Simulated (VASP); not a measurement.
Calculation: PBE GGA with D3 dispersion (Becke-Johnson damping), VASP's PBE PAW potentials (set 64) (plane waves; VASP 6.6.1).

Input for VASP

### POSCAR
```
HgI2
1
    2.2761225202    -3.7634904227     0.0000000000
    2.2761225202     3.7634904227     0.0000000000
    0.0000000000     0.0000000000    13.5702540136
Hg I
2 4
Direct
  0.3421374820   0.6578625180   0.9968609522
  0.6578625180   0.3421374820   0.4968609522
  0.0862859199   0.9137140801   0.8589853985
  0.9137140801   0.0862859199   0.3589853985
  0.6026856321   0.3973143679   0.1323536493
  0.3973143679   0.6026856321   0.6323536493
```

INCAR:
```
SYSTEM = HgI2
PREC = Accurate
ENCUT = 400
EDIFF = 1E-7
NELM = 100
ALGO = Normal
LREAL = .FALSE.
LASPH = .TRUE.
ISMEAR = 0
SIGMA = 0.05
GGA = PE
IVDW = 12
LMAXMIX = 6
LWAVE = .FALSE.
LCHARG = .FALSE.
LORBIT = 11
ICHARG = 11
```

### KPOINTS
```
k-points along high-symmetry lines
8
Line-mode
Reciprocal
  0.000000   0.000000   0.000000 ! GAMMA
  0.500000  -0.500000   0.000000 ! Y

  0.500000  -0.500000   0.000000 ! Y
  0.647933  -0.352067   0.000000 ! C_0

  0.352067   0.352067   0.000000 ! SIGMA_0
  0.000000   0.000000   0.000000 ! GAMMA

  0.000000   0.000000   0.000000 ! GAMMA
  0.000000   0.000000  -0.500000 ! Z

  0.000000   0.000000  -0.500000 ! Z
  0.352067   0.352067  -0.500000 ! A_0

  0.647933  -0.352067  -0.500000 ! E_0
  0.500000  -0.500000  -0.500000 ! T

  0.500000  -0.500000  -0.500000 ! T
  0.500000  -0.500000   0.000000 ! Y

  0.000000   0.000000   0.000000 ! GAMMA
  0.500000   0.000000   0.000000 ! S

  0.500000   0.000000   0.000000 ! S
  0.500000   0.000000  -0.500000 ! R

  0.500000   0.000000  -0.500000 ! R
  0.000000   0.000000  -0.500000 ! Z

  0.000000   0.000000  -0.500000 ! Z
  0.500000  -0.500000  -0.500000 ! T
```

POTCAR, in this order: Hg I (PBE.64 set). Program: vasp_std. Read from the step before: CHGCAR.

What VASP printed:

File OUTCAR:
```
 ion  position               nearest neighbor table
   1  0.342  0.658  0.997-   3 2.69   5 2.69   5 3.44   5 3.44   3 3.47   3 3.47
   2  0.658  0.342  0.497-   4 2.69   6 2.69   6 3.44   6 3.44   4 3.47   4 3.47
   3  0.086  0.914  0.859-   1 2.69   1 3.47   1 3.47
   4  0.914  0.086  0.359-   2 2.69   2 3.47   2 3.47
   5  0.603  0.397  0.132-   1 2.69   1 3.44   1 3.44
   6  0.397  0.603  0.632-   2 2.69   2 3.44   2 3.44
  LATTYP: Found a base centered orthorhombic cell.
 ALAT       =     4.5522450404
 B/A-ratio  =     1.6534656589
 C/A-ratio  =     2.9810025368
 Subroutine PRICEL returns:
 Original cell was already a primitive cell.
 Subroutine GETGRP returns: Found  4 space group operations
The static configuration has the point symmetry C_1h.
 The point group associated with its full space group is C_2v.
The dynamic configuration has the point symmetry C_1h.
 Subroutine INISYM returns: Found  4 space group operations
   k-points           NKPTS =     88   k-points in BZ     NKDIM =     88   number of bands    NBANDS=     31
   number of dos      NEDOS =    301   number of ions     NIONS =      6
   total plane-waves  NPLWV =  81000
   dimension x,y,z NGX =    30 NGY =   30 NGZ =   90
   dimension x,y,z NGXF=    60 NGYF=   60 NGZF=  180
   ions per type =               2   4
   PREC   = accura    normal or accurate (medium, high low for compatibility)
...
```

### OSZICAR
```
       N       E                     dE             d eps       ncg     rms          rms(c)
DAV:   1     0.318972776965E+03    0.31897E+03   -0.19301E+04  5464   0.115E+03
DAV:   2     0.143563093957E+02   -0.30462E+03   -0.29792E+03  6692   0.269E+02
DAV:   3    -0.627633002751E+01   -0.20633E+02   -0.20543E+02  6296   0.697E+01
DAV:   4    -0.665252421691E+01   -0.37619E+00   -0.37584E+00  6628   0.968E+00
DAV:   5    -0.665692499387E+01   -0.44008E-02   -0.43999E-02  6654   0.118E+00
DAV:   6    -0.665705732582E+01   -0.13233E-03   -0.13233E-03  6856   0.178E-01
DAV:   7    -0.665706194253E+01   -0.46167E-05   -0.46165E-05  6660   0.294E-02
DAV:   8    -0.665706215800E+01   -0.21547E-06   -0.21551E-06  5315   0.587E-03
DAV:   9    -0.665706216899E+01   -0.10991E-07   -0.10929E-07  4757   0.144E-03
   1 F= -.85236721E+01 E0= -.85236721E+01  d E =-.354028E-12
```

OUTCAR:
```
 val. band max:        1.6247685096   @ k =   0.2143  -0.2143   0.0000

 cond. band min:       3.2985217517   @ k =   0.5000  -0.5000   0.0000



 k-point     1 :       0.0000    0.0000    0.0000
  band No.  band energies     occupation
      1     -10.6129      2.00000
      2     -10.3336      2.00000
      3     -10.1677      2.00000
      4      -9.8106      2.00000
      5      -4.9110      2.00000
      6      -4.8022      2.00000
      7      -4.4717      2.00000
      8      -4.4422      2.00000
      9      -4.4115      2.00000
     10      -4.4103      2.00000
     11      -4.0833      2.00000
     12      -4.0829      2.00000
     13      -4.0268      2.00000
     14      -4.0250      2.00000
     15      -2.4012      2.00000
     16      -1.8447      2.00000
     17      -0.5399      2.00000
     18       0.3072      2.00000
     19       0.9544      2.00000
     20       1.1951      2.00000
     21       1.2250      2.00000
     22       1.4022      2.00000
     23       1.4087      2.00000
     24       1.4182      2.00000
     25       1.4365      2.00000
     26       1.5078      2.00000
     27       3.4432      0.00000
     28       4.6357      0.00000
     29       5.7998      0.00000
     30       5.9452      0.00000
     31       7.1349      0.00000

 k-point     2 :       0.0714   -0.0714    0.0000
  band No.  band energies     occupation
      1     -10.5908      2.00000
      2     -10.3160      2.00000
      3     -10.1589      2.00000
      4      -9.8111      2.00000
      5      -4.9039      2.00000
      6      -4.7906      2.00000
      7      -4.4620      2.00000
      8      -4.4337      2.00000
      9      -4.4036      2.00000
     10      -4.4023      2.00000
     11      -4.0853      2.00000
     12      -4.0844      2.00000
     13      -4.0302      2.00000
     14      -4.0284      2.00000
     15      -2.3878      2.00000
     16      -1.8974      2.00000
     17      -0.5294      2.00000
     18       0.2391      2.00000
...
```

The density is held fixed in this step, so its total energy and stress have no physical meaning. Unless said otherwise, spin-orbit coupling is left out, though it shifts the bands of the heavy elements here.

The structure comes from a measured HgI2 entry (Cmc2_1) of the Crystallography Open Database, whose conditions weren't checked. It was relaxed first.
